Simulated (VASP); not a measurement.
Calculation: r2SCAN meta-GGA, VASP's PBE PAW potentials (set 64) (plane waves; VASP).

The input files of a VASP run:

**INCAR**
```
ALGO = Normal
EDIFF = 1E-6
EDIFFG = -0.02
ENCUT = 400
IBRION = 2
ISIF = 3
ISMEAR = 0
LASPH = .TRUE.
LCHARG = .FALSE.
LMAXMIX = 4
LMIXTAU = .TRUE.
LREAL = .FALSE.
LWAVE = .FALSE.
METAGGA = R2SCAN
NELM = 100
NSW = 60
PREC = Accurate
SIGMA = 0.05
SYSTEM = CaGaGeH
```

File POSCAR:
```
CaGaGeH
1.0
  4.1183864037   0.0000000000   0.0000000000
 -2.0591932019   3.5666276770   0.0000000000
  0.0000000000   0.0000000000   4.5949705273
Ca Ga Ge H
1 1 1 1
Cart
 -0.0000020592   2.3777529735   4.5808473018
  0.0000000000   0.0000000000   2.5764356629
  2.0591952610   1.1888747035   1.9367354904
  0.0000000000   0.0000000000   4.3177815200
```

**KPOINTS**
```
Automatic mesh
0
Gamma
6 6 5
0 0 0
```

POTCAR, in this order: Ca_sv Ga_d Ge_d H (PBE.64 set). Program: vasp_std.

What will the output report for the number of irreducible k-points (NKPTS), number of bands (NBANDS), largest plane-wave count, number of space-group operations, FFT grid (NGX, NGY, NGZ)?

| Property | Value |
|---|---|
| number of irreducible k-points (NKPTS) | 27 |
| number of bands (NBANDS) | 23 |
| largest plane-wave count | 1239 |
| number of space-group operations | 6 |
| FFT grid (NGX, NGY, NGZ) | 28 × 28 × 30 |

The structure comes from a computed database's CaGaGeH entry (P3m1); how it stands against other phases isn't given here. This run relaxes it. Symmetry was kept, so distortions that lower it aren't found. The start is the result of an earlier pass.
